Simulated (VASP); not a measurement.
# MnSe (CsCl type) (Pm-3m) in VASP: single point with r2SCAN

Aim: the single point of MnSe (CsCl type) with r2SCAN.

All numbers are computed with VASP 6.6.1; they aren't measurements. Logs are shortened: lines on timing, memory, paths and dates and some standing lists are left out, and cuts for length are marked.

## 1. The cell of the first run

It takes space group Pm-3m (No. 221, cubic). The conventional cell has a = 3.379 Å, b = 3.379 Å, c = 3.379 Å, α = 90.00°, β = 90.00°, γ = 90.00°. Within 3.9 Å of Mn (site symmetry m-3m) lie 8 Se at 2.93 Å and 6 Mn at 3.38 Å. Within 3.9 Å of Se (site symmetry m-3m) lie 8 Mn at 2.93 Å and 6 Se at 3.38 Å.

## 2. Single point, r2SCAN, collinear spin, ferromagnetic start

File POSCAR:

```
MnSe
1.0
    3.3792461001      0.0000000000      0.0000000000
    0.0000000000      3.3792461001      0.0000000000
    0.0000000000      0.0000000000      3.3792461001
Mn Se
1 1
Direct
    0.0000000000      0.0000000000      0.0000000000
    0.5000000000      0.5000000000      0.5000000000
```

File INCAR.step1:

```
SYSTEM = MnSe
PREC     = Accurate       ! precision mode
ENCUT    = 520            ! plane-wave cutoff, eV
ISMEAR   = -1             ! smearing method
SIGMA    = 0.05           ! smearing width, eV
LREAL    = .FALSE.        ! projectors in reciprocal space
LASPH    = .TRUE.         ! aspherical terms in the spheres
NELM     = 150            ! most SCF steps
ISPIN    = 2              ! spin polarisation
MAGMOM   = 3 0            ! initial moments
LMAXMIX  = 4              ! l up to which the mixer works
NBANDS   = 20             ! bands
GGA      = PE             ! functional
ALGO     = Normal         ! electronic algorithm
EDIFF    = 1E-4           ! SCF threshold, eV
LWAVE    = .TRUE.         ! write WAVECAR
LCHARG   = .FALSE.        ! write CHGCAR
```

File INCAR.step2:

```
SYSTEM = MnSe
PREC     = Accurate       ! precision mode
ENCUT    = 520            ! plane-wave cutoff, eV
EDIFF    = 1E-6           ! SCF threshold, eV
ISMEAR   = -1             ! smearing method
SIGMA    = 0.05           ! smearing width, eV
LREAL    = .FALSE.        ! projectors in reciprocal space
LASPH    = .TRUE.         ! aspherical terms in the spheres
NELM     = 150            ! most SCF steps
ALGO     = Normal         ! electronic algorithm
ISIF     = 2              ! what is computed and relaxed
LWAVE    = .FALSE.        ! write WAVECAR
LCHARG   = .FALSE.        ! write CHGCAR
ISPIN    = 2              ! spin polarisation
MAGMOM   = 3 0            ! initial moments
LORBIT   = 11             ! projections on sites
LMAXMIX  = 4              ! l up to which the mixer works
METAGGA  = R2SCAN         ! meta-GGA
LMIXTAU  = .TRUE.       
NBANDS   = 20             ! bands
ISTART   = 1
```

File KPOINTS:

```
Automatic mesh
0
G
  14 14 14
  0 0 0
```

Potentials or basis: VASP PAW PBE potentials, release 64 (Mn_pv, Se).

Started as:

```console
$ cat potpaw_PBE.64/Mn_pv/POTCAR potpaw_PBE.64/Se/POTCAR > POTCAR
$ cp INCAR.step1 INCAR
$ mpirun -np 1 vasp_std > vasp.out
$ cp INCAR.step2 INCAR
$ mpirun -np 1 vasp_std > vasp.out
```

OUTCAR:

```text
SYSTEM = MnSe
   PREC = Accurate
   ENCUT = 520
   EDIFF = 1E-6
   ISMEAR = -1
   LREAL = .FALSE.
   LASPH = .TRUE.
   NELM = 150
   ISIF = 2
   ISPIN = 2
   LORBIT = 11
   METAGGA = R2SCAN
   ISTART = 1

 ion  position               nearest neighbor table
   1  0.000  0.000  0.000-   2 2.93   2 2.93   2 2.93   2 2.93   2 2.93   2 2.93   2 2.93   2 2.93

   2  0.500  0.500  0.500-   1 2.93   1 2.93   1 2.93   1 2.93   1 2.93   1 2.93   1 2.93   1 2.93

  LATTYP: Found a simple cubic cell.
 ALAT       =     3.3792461001

  Lattice vectors:

 A1 = (   3.3792461001,   0.0000000000,   0.0000000000)
 A2 = (   0.0000000000,   3.3792461001,   0.0000000000)
 A3 = (   0.0000000000,   0.0000000000,   3.3792461001)

Analysis of symmetry for initial positions (statically):
=====================================================================
 Subroutine PRICEL returns:
 Original cell was already a primitive cell.

 Routine SETGRP: Setting up the symmetry group for a
 simple cubic supercell.

 Subroutine GETGRP returns: Found 48 space group operations
 (whereof 48 operations were pure point group operations)
 out of a pool of 48 trial point group operations.

The static configuration has the point symmetry O_h .

Analysis of symmetry for dynamics (positions and initial velocities):
=====================================================================
 Subroutine PRICEL returns:
 Original cell was already a primitive cell.

 Routine SETGRP: Setting up the symmetry group for a
 simple cubic supercell.

 Subroutine GETGRP returns: Found 48 space group operations
 (whereof 48 operations were pure point group operations)
 out of a pool of 48 trial point group operations.

The dynamic configuration has the point symmetry O_h .

Analysis of structural, dynamic, and magnetic symmetry:
=====================================================================
 Subroutine PRICEL returns:
 Original cell was already a primitive cell.

 Routine SETGRP: Setting up the symmetry group for a
 simple cubic supercell.

 Subroutine GETGRP returns: Found 48 space group operations
 (whereof 48 operations were pure point group operations)
 out of a pool of 48 trial point group operations.

The overall configuration has the point symmetry O_h .

 Subroutine INISYM returns: Found 48 space group operations
 (whereof 48 operations are pure point group operations),
 and found     1 'primitive' translations

----------------------------------------------------------------------------------------

                                     Primitive cell

  volume of cell :      38.5886

  direct lattice vectors                    reciprocal lattice vectors
     3.379246100  0.000000000  0.000000000     0.295923993  0.000000000  0.000000000
     0.000000000  3.379246100  0.000000000     0.000000000  0.295923993  0.000000000
     0.000000000  0.000000000  3.379246100     0.000000000  0.000000000  0.295923993

  length of vectors
     3.379246100  3.379246100  3.379246100     0.295923993  0.295923993  0.295923993

  position of ions in fractional coordinates (direct lattice)
     0.000000000  0.000000000  0.000000000
     0.500000000  0.500000000  0.500000000

  ion indices of the primitive-cell ions
   primitive index   ion index
                 1           1
                 2           2

----------------------------------------------------------------------------------------

 KPOINTS: Automatic mesh

Automatic generation of k-mesh.
 Grid dimensions read from file:
 generate k-points for:   14   14   14

 Generating k-lattice:

  Cartesian coordinates                     Fractional coordinates (reciprocal lattice)
     0.021137428  0.000000000  0.000000000     0.071428571  0.000000000  0.000000000
     0.000000000  0.021137428  0.000000000     0.000000000  0.071428571  0.000000000
     0.000000000  0.000000000  0.021137428     0.000000000  0.000000000  0.071428571

  Length of vectors
     0.021137428  0.021137428  0.021137428

  Shift w.r.t. Gamma in fractional coordinates (k-lattice)
     0.000000000  0.000000000  0.000000000

 Subroutine IBZKPT returns following result:
 ===========================================

 Found    120 irreducible k-points:

 Following reciprocal coordinates:
            Coordinates               Weight
  0.000000  0.000000  0.000000      1.000000
  0.071429  0.000000  0.000000      6.000000
  0.142857  0.000000  0.000000      6.000000
  0.214286  0.000000  0.000000      6.000000
  0.285714  0.000000  0.000000      6.000000
  0.357143  0.000000  0.000000      6.000000
[... 16 lines left out ...]
  0.285714  0.214286  0.000000     24.000000
  0.357143  0.214286  0.000000     24.000000
 [... further k-points ...]
   k-points           NKPTS =    120   k-points in BZ     NKDIM =    120   number of bands    NBANDS=     20
   number of dos      NEDOS =    301   number of ions     NIONS =      2
   total plane-waves  NPLWV =  21952
   dimension x,y,z NGX =    28 NGY =   28 NGZ =   28
   dimension x,y,z NGXF=    56 NGYF=   56 NGZF=   56
   ions per type =               1   1
   NGX,Y,Z   is equivalent  to a cutoff of  13.77, 13.77, 13.77 a.u.
   NGXF,Y,Z  is equivalent  to a cutoff of  27.55, 27.55, 27.55 a.u.
 SYSTEM =  MnSe
   PREC   = accura    normal or accurate (medium, high low for compatibility)
   ISTART =      1    job   : 0-new  1-cont  2-samecut
   ICHARG =      0    charge: 1-file 2-atom 10-const
   ISPIN  =      2    spin polarized calculation?
   LNONCOLLINEAR =      F non collinear calculations
   LSORBIT =      F    spin-orbit coupling
   LASPH  =      T    aspherical Exc in radial PAW
   ENCUT  =  520.0 eV  38.22 Ry    6.18 a.u.   6.28  6.28  6.28*2*pi/ulx,y,z
   NELM   =    150;   NELMIN=  2; NELMDL=  0     # of ELM steps
   EDIFF  = 0.1E-05   stopping-criterion for ELM
   LREAL  =      F    real-space projection
   EDIFFG = 0.1E-04   stopping-criterion for IOM
   NSW    =      0    number of steps for IOM
   IBRION =     -1    ionic relax: 0-MD 1-quasi-New 2-CG
   NFREE  =      0    steps in history (QN), initial steepest desc. (CG)
   ISIF   =      2    stress and relaxation
   ISYM   =      2    0-nonsym 1-usesym 2-fastsym
   POTIM  = 0.5000    time-step for ionic-motion
   TEBEG  =    0.0;   TEEND  =   0.0 temperature during run
   PSTRESS=    0.0 pullay stress
   NELECT =      19.0000    total number of electrons
   NUPDOWN=      -1.0000    fix difference up-down
   EMIN   =  10.00;   EMAX   =-10.00  energy-range for DOS
   EFERMI =   0.00;   METHOD = LEGACY
   ISMEAR =    -1;   SIGMA  =   0.05  broadening in eV -4-tet -1-fermi 0-gaus
   EFERMI_NEDOS =   21; number of points for ismear=-14 and -15
   IALGO  =     38    algorithm
   IMIX   =      4    mixing-type and parameters
     AMIX     =   0.40;   BMIX     =  1.00
     AMIX_MAG =   1.60;   BMIX_MAG =  1.00
  volume/ion in A,a.u.               =      19.29       130.20
  Fermi-wavevector in a.u.,A,eV,Ry     =   1.292725  2.442896 22.737218  1.671138
  Thomas-Fermi vector in A             =   2.424415
   LORBIT       =     11    0 simple, 1 ext, 2 COOP (PROOUT), +10 PAW based schemes
   METAGGA = R2SCAN    functional components
   LHFCALC =     F    Hartree Fock is set to
   AEXX    =    0.0000 exact exchange contribution
   IVDW    =     0    specifies the selected vdW correction
   LEPSILON=     F    determine dielectric tensor
   LRPA    =     F    only Hartree local field effects (RPA)
 spin polarized calculation
  energy-cutoff  :      520.00
  volume of cell :       38.59
 maximum number of plane-waves:      1064
 NGX is ok and might be reduce to    28
   NGX = 13   NGY = 13   NGZ = 13

 number of electron      18.9999989 magnetization       4.8358956

 Free energy of the ion-electron system (eV)
  ---------------------------------------------------
  ext. energy  EPLUGINS =         0.00000000
  ---------------------------------------------------
  free energy    TOTEN  =       -29.70379518 eV

  energy without entropy =      -29.69594733  energy(sigma->0) =      -29.69987125

 E-fermi :   6.2449     XC(G=0): -11.2183

 val. band max:        6.2364600441   @ k =   0.3571   0.2857   0.0000
 cond. band min:       6.2514371675   @ k =   0.4286   0.3571   0.0714
 fundamental gap:      0.0149771233
 Fermi energy:         6.2449196541

 spin component 1

 k-point     1 :       0.0000    0.0000    0.0000
  band No.  band energies     occupation
      1     -47.4491      1.00000
      2     -47.4491      1.00000
      3     -47.4491      1.00000
      4      -9.0115      1.00000
      5       1.4226      1.00000
      6       1.4226      1.00000
[... 12 lines left out ...]
     19      21.9528      0.00000
     20      21.9528      0.00000

 k-point     2 :       0.0714    0.0000    0.0000
  band No.  band energies     occupation
      1     -47.4496      1.00000
      2     -47.4490      1.00000
      3     -47.4490      1.00000
      4      -8.9669      1.00000
      5       1.4033      1.00000
      6       1.4302      1.00000
[... 498 lines left out ...]
 k-point    24 :       0.3571    0.2143    0.0000
  band No.  band energies     occupation
      1     -47.4579      1.00000
      2     -47.4527      1.00000
      3     -47.4480      1.00000
      4      -7.8343      1.00000
      5      -0.2299      1.00000
      6       1.3419      1.00000
[... 12 lines left out ...]
     19      20.3715      0.00000
     20      20.7023      0.00000

 [... further k-points ...]

 spin component 2

 k-point     1 :       0.0000    0.0000    0.0000
  band No.  band energies     occupation
      1     -41.2912      1.00000
      2     -41.2912      1.00000
      3     -41.2912      1.00000
      4      -8.8312      1.00000
      5       4.8004      1.00000
      6       4.8004      1.00000
[... 12 lines left out ...]
     19      22.5007      0.00000
     20      22.5007      0.00000

 k-point     2 :       0.0714    0.0000    0.0000
  band No.  band energies     occupation
      1     -41.2920      1.00000
      2     -41.2912      1.00000
      3     -41.2912      1.00000
      4      -8.7873      1.00000
      5       4.1776      1.00000
      6       4.7946      1.00000
[... 498 lines left out ...]
 k-point    24 :       0.3571    0.2143    0.0000
  band No.  band energies     occupation
      1     -41.3030      1.00000
      2     -41.2960      1.00000
      3     -41.2896      1.00000
      4      -7.6613      1.00000
      5       0.4749      1.00000
      6       2.7803      1.00000
[... 12 lines left out ...]
     19      20.9718      0.00000
     20      22.0746      0.00000

 [... further k-points ...]
[... 5 lines left out ...]
  --------------------------------------------------------------------------------------
  -------------------------------------------------------------------------------------
  Total        0.0872089      0.0872089      0.0872089     -0.0000000     -0.0000000     -0.0000000
  in kB        3.6208604      3.6208604      3.6208604     -0.0000000     -0.0000000     -0.0000000
  external PRESSURE =       3.6208604 kB  Pullay stress =       0.0000000 kB

 VOLUME and BASIS-vectors are now :
 -----------------------------------------------------------------------------
  energy-cutoff  :      520.00
  volume of cell :       38.59
      direct lattice vectors                 reciprocal lattice vectors
     3.379246100  0.000000000  0.000000000     0.295923993  0.000000000  0.000000000
     0.000000000  3.379246100  0.000000000     0.000000000  0.295923993  0.000000000
     0.000000000  0.000000000  3.379246100     0.000000000  0.000000000  0.295923993

 POSITION                                       TOTAL-FORCE (eV/Angst)
 -----------------------------------------------------------------------------------
      0.00000      0.00000      0.00000         0.000000      0.000000      0.000000
      1.68962      1.68962      1.68962         0.000000      0.000000      0.000000
 -----------------------------------------------------------------------------------
    total drift:                               -0.000000      0.000000     -0.000000

  FREE ENERGIE OF THE ION-ELECTRON SYSTEM (eV)
  ---------------------------------------------------
  free  energy   TOTEN  =       -29.7037951791 eV

  energy  without entropy=      -29.6959473286  energy(sigma->0) =      -29.69987125

 total charge

# of ion       s       p       d       tot
------------------------------------------
    1        0.198   6.119   4.903  11.220
    2        1.470   2.418   0.031   3.918
--------------------------------------------------
tot          1.668   8.537   4.933  15.138

 magnetization (x)

# of ion       s       p       d       tot
------------------------------------------
    1        0.037   0.031   4.357   4.425
    2        0.026   0.079   0.006   0.111
--------------------------------------------------
tot          0.062   0.110   4.364   4.536
```

Run time: 5.5 min. Hardware: 1 thread of Intel Xeon Platinum 8488C (Sapphire Rapids), shared host; peak memory 0.29 GiB.

Results:

| Property | Result |
| --- | --- |
| Free energy | -29.7038 eV |
| Pressure | 0.4 GPa |
| Net moment | 4.84 μB per cell |
| Site moments | Mn +4.42; Se +0.11 μB |
| Valence electrons inside the program's atomic spheres | Mn 11.22; Se 3.92 |

Levels at points of the mesh, in eV from the Fermi level:
Spin up:
```tsv
k point	band 8	band 9	band 10	band 11	band 12	band 13	band 14	band 15	band 16	band 17
(0.00, 0.00, 0.00)	-3.95	-3.95	-1.66	-1.66	-1.66	0.07	6.39	6.39	12.77	12.77
(0.50, 0.00, 0.00)	-4.64	-3.91	-3.54	0.26	0.26	3.63	5.98	7.16	7.29	7.29
(0.50, 0.50, 0.00)	-4.21	-4.21	-3.88	-3.71	-0.31	0.01	8.35	8.35	8.98	11.40
(0.50, 0.50, 0.50)	-3.69	-3.69	-1.43	-1.43	-1.43	1.37	1.37	1.37	4.00	19.62
```
Spin down:
```
           k point  band 3  band 4  band 5  band 6  band 7  band 8  band 9  band 10  band 11  band 12
(0.00, 0.00, 0.00)  -47.54  -15.08   -1.44   -1.44   -1.44    0.01    0.01     1.68     1.68     1.68
(0.50, 0.00, 0.00)  -47.53  -13.96   -6.96   -1.57   -1.57    0.59    1.79     2.19     3.07     3.07
(0.50, 0.50, 0.00)  -47.53  -13.11   -5.31   -5.31   -0.76    0.18    1.08     1.08     1.40     2.28
(0.50, 0.50, 0.50)  -47.55  -12.14   -4.81   -4.81   -4.81    2.31    2.31     2.34     2.34     2.34
```

Caveat: the PAW data sets were made with another functional, which shifts forces and pressure a little; a cell with one magnetic atom can't hold antiferromagnetic order, which such compounds often take; semilocal functionals often make such compounds metallic where correlation or magnetic order opens a gap, which also shifts bond lengths. With open d or f shells a metallic result of r2SCAN can be an artefact of self-interaction; +U or a hybrid may open a gap.
